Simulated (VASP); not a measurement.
Here is the system:

```xyz
3
Lattice="0.0000 2.5105 2.5105 2.5105 0.0000 2.5105 2.5105 2.5105 0.0000" Properties=species:S:1:pos:R:3 pbc="T T T"
Hf     0.0000     0.0000     0.0000
O      1.2552     1.2552     1.2552
O      3.7657     3.7657     3.7657
```

Computed with PBEsol GGA, VASP's PBE PAW potentials (set 64) (plane waves; VASP 6.6.1). Run with 600 eV cut-off, 10×10×10 Γ-centred mesh, Gaussian smearing of 0.050 eV, potentials Hf_pv O.

Unless said otherwise, spin-orbit coupling is left out, though it shifts the bands of the heavy elements here.

Each row applies one change to this cell, which was relaxed at other settings and keeps the small stress of the first row; at a fixed cut-off the stress holds a Pulay part, so it need not integrate to ΔE exactly. Stress is in GPa, positive when the cell is compressed; gaps are those on the k-mesh, and 0.00 means metallic.

| change | ΔE (meV/atom) | σxx | σyy | σzz | largest shear component, with its sign (GPa) | largest force (eV/Å) | gap (eV) |
|---|---|---|---|---|---|---|---|
| none | 0.0 | -0.34 | -0.34 | -0.34 | 0.00 | 0.000 | 3.75 |
| shear strain γ_xy = +0.5 % with the ions relaxed | 0.1 | -0.34 | -0.34 | -0.34 | -0.37 | 0.001 | 3.75 |
| shear strain γ_xy = -0.5 % with the ions relaxed | 0.1 | -0.34 | -0.34 | -0.34 | 0.37 | 0.001 | 3.75 |
| shear strain γ_xy = +1.0 % with the ions relaxed | 0.2 | -0.33 | -0.33 | -0.33 | -0.74 | 0.001 | 3.75 |
| shear strain γ_xy = -1.0 % with the ions relaxed | 0.2 | -0.33 | -0.33 | -0.33 | 0.73 | 0.001 | 3.75 |
| shear strain γ_xy = +1.5 % with the ions relaxed | 0.5 | -0.31 | -0.31 | -0.31 | -1.10 | 0.002 | 3.75 |
| shear strain γ_xy = -1.5 % with the ions relaxed | 0.5 | -0.31 | -0.31 | -0.31 | 1.10 | 0.002 | 3.75 |
| shear strain γ_xy = +2.0 % with the ions relaxed | 1.0 | -0.28 | -0.28 | -0.29 | -1.47 | 0.002 | 3.75 |
| shear strain γ_xy = -2.0 % with the ions relaxed | 1.0 | -0.28 | -0.28 | -0.29 | 1.47 | 0.002 | 3.75 |
| shear strain γ_xy = +2.5 % with the ions relaxed | 1.5 | -0.25 | -0.25 | -0.26 | -1.85 | 0.003 | 3.75 |
| shear strain γ_xy = -2.5 % with the ions relaxed | 1.5 | -0.25 | -0.25 | -0.26 | 1.84 | 0.003 | 3.75 |
| shear strain γ_xy = +3.0 % with the ions relaxed | 2.2 | -0.21 | -0.21 | -0.23 | -2.22 | 0.003 | 3.75 |
| shear strain γ_xy = -3.0 % with the ions relaxed | 2.2 | -0.21 | -0.21 | -0.23 | 2.22 | 0.003 | 3.75 |

Failed runs are left out, and for metals the shear rows, which the mesh's noise covers.

The compound is HfO2 in the fluorite structure, the high-temperature cubic form, which is unstable at 0 K; the monoclinic form is the stable one.
